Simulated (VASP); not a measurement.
These are PBE GGA, VASP's PBE PAW potentials (set 64) (plane waves; VASP) values and carry that method's errors.

VASP input:

### KPOINTS
```
Automatic mesh
0
Gamma
7 7 7
```

POSCAR:
```
EuS
6.08940
  0.0000000000   0.5000000000   0.5000000000
  0.5000000000   0.0000000000   0.5000000000
  0.5000000000   0.5000000000   0.0000000000
Eu S
1 1
Cartesian
  0.0000000000   0.0000000000   0.0000000000
  0.5000000000   0.5000000000   0.5000000000
```

INCAR:
```
ALGO = Normal
AMIX = 0.05
BMIX = 3.0
EDIFF = 1E-6
ENCUT = 400
GGA = PE
IMIX = 4
ISIF = 2
ISMEAR = 0
LASPH = .TRUE.
LCHARG = .FALSE.
LMAXMIX = 6
LREAL = .FALSE.
LWAVE = .FALSE.
NELM = 100
PREC = Accurate
SIGMA = 0.05
SYSTEM = EuS
```

POTCAR, in this order: Eu_2 S (PBE.64 set). Program: vasp_std.

What VASP printed:

File OSZICAR:
```
       N       E                     dE             d eps       ncg     rms          rms(c)
DAV:   1     0.657212404992E+02    0.65721E+02   -0.52575E+03   448   0.912E+02
DAV:   2    -0.414783816930E+01   -0.69869E+02   -0.65826E+02   643   0.268E+02
DAV:   3    -0.107520868913E+02   -0.66042E+01   -0.64301E+01   737   0.627E+01
DAV:   4    -0.108652218790E+02   -0.11313E+00   -0.11298E+00   680   0.735E+00
DAV:   5    -0.108679095210E+02   -0.26876E-02   -0.26868E-02   735   0.105E+00    0.108E+01
DAV:   6    -0.107807562537E+02    0.87153E-01   -0.26001E-02   712   0.901E-01    0.104E+01
DAV:   7    -0.105453191802E+02    0.23544E+00   -0.21563E+00   693   0.794E+00    0.735E+00
DAV:   8    -0.105550356246E+02   -0.97164E-02   -0.45146E-01   709   0.382E+00    0.348E+00
DAV:   9    -0.105416906710E+02    0.13345E-01   -0.96186E-02   741   0.210E+00    0.746E-01
DAV:  10    -0.105418760240E+02   -0.18535E-03   -0.16279E-03   569   0.338E-01    0.720E-01
DAV:  11    -0.105418724927E+02    0.35314E-05   -0.77046E-05   812   0.907E-02    0.736E-01
DAV:  12    -0.105416665547E+02    0.20594E-03   -0.29620E-03   693   0.321E-01    0.150E-01
DAV:  13    -0.105418138658E+02   -0.14731E-03   -0.20176E-04   733   0.126E-01    0.637E-01
DAV:  14    -0.105417773681E+02    0.36498E-04   -0.21104E-05   695   0.309E-02    0.588E-01
DAV:  15    -0.105417114273E+02    0.65941E-04   -0.46368E-04   696   0.121E-01    0.472E-02
DAV:  16    -0.105417393053E+02   -0.27878E-04   -0.10493E-04   692   0.611E-02    0.218E-01
DAV:  17    -0.105417437661E+02   -0.44608E-05   -0.22853E-06   523   0.107E-02    0.256E-01
DAV:  18    -0.105417347444E+02    0.90217E-05   -0.31490E-06   479   0.878E-03    0.200E-01
DAV:  19    -0.105417169947E+02    0.17750E-04   -0.81392E-05   682   0.450E-02    0.447E-03
DAV:  20    -0.105417168033E+02    0.19144E-06   -0.17749E-06   491   0.966E-03
   1 F= -.10541717E+02 E0= -.10541717E+02  d E =-.299186E-16
```

### OUTCAR
```
------------------------ aborting loop because EDIFF is reached ----------------------------------------
  FORCE on cell =-STRESS in cart. coord.  units (eV):
  Direction    XX          YY          ZZ          XY          YZ          ZX
  --------------------------------------------------------------------------------------
  Total       -1.7230839     -1.7230839     -1.7230839      0.0000000      0.0000000      0.0000000
  in kB      -48.9050268    -48.9050268    -48.9050268      0.0000000      0.0000000      0.0000000
  external PRESSURE =     -48.9050268 kB  Pullay stress =       0.0000000 kB
  volume of cell :       56.45
      direct lattice vectors                 reciprocal lattice vectors
     0.000000000  3.044700000  3.044700000    -0.164219792  0.164219792  0.164219792
     3.044700000  0.000000000  3.044700000     0.164219792 -0.164219792  0.164219792
     3.044700000  3.044700000  0.000000000     0.164219792  0.164219792 -0.164219792
  FREE ENERGIE OF THE ION-ELECTRON SYSTEM (eV)
  ---------------------------------------------------
  free  energy   TOTEN  =       -10.5417168033 eV

  energy  without entropy=      -10.5417168033  energy(sigma->0) =      -10.54171680
```
(Selected blocks of OUTCAR.)

The 4f electrons are frozen in the core of the lanthanide potential, so 4f levels, which can set the real gap, and their magnetism are missing.

The compound is EuS in the rock salt structure. The cell was not relaxed at this level. The run is one of a series of settings (AMIX = 0.05, BMIX = 3.0, IMIX = 4 against the base run), some of them coarse on purpose.
